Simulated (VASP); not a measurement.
Input:

```yaml
crystal:
  lattice:
    - [0.00000, 2.06303, 2.06303]
    - [2.06303, 0.00000, 2.06303]
    - [2.06303, 2.06303, 0.00000]
  atoms:
    - { symbol: V, position: [0.00000, 0.00000, 0.00000] }
    - { symbol: N, position: [0.50000, 0.50000, 0.50000] }
```

Computed with vdW-DF-cx, VASP's PBE PAW potentials (set 64) (plane waves; VASP 6.6.1). Run with 520 eV cut-off, 15×15×15 Γ-centred mesh, first-order Methfessel-Paxton smearing of 0.10 eV, potentials V_sv N.

Task: Give the stress tensor in GPa (positive for a compressed cell).

Result: 
```
-9.37   0.00   0.00
 0.00  -9.37   0.00
 0.00   0.00  -9.37
```
The pressure is its mean diagonal, -9.37 GPa.

The compound is VN in the rock salt structure, which distorts at low temperature. This cell is one point of a volume scan, at 1.03 of the reference volume. The run is not spin-polarised, so no magnetic state was tried. VASP warned that the highest band is occupied, so more bands are needed.
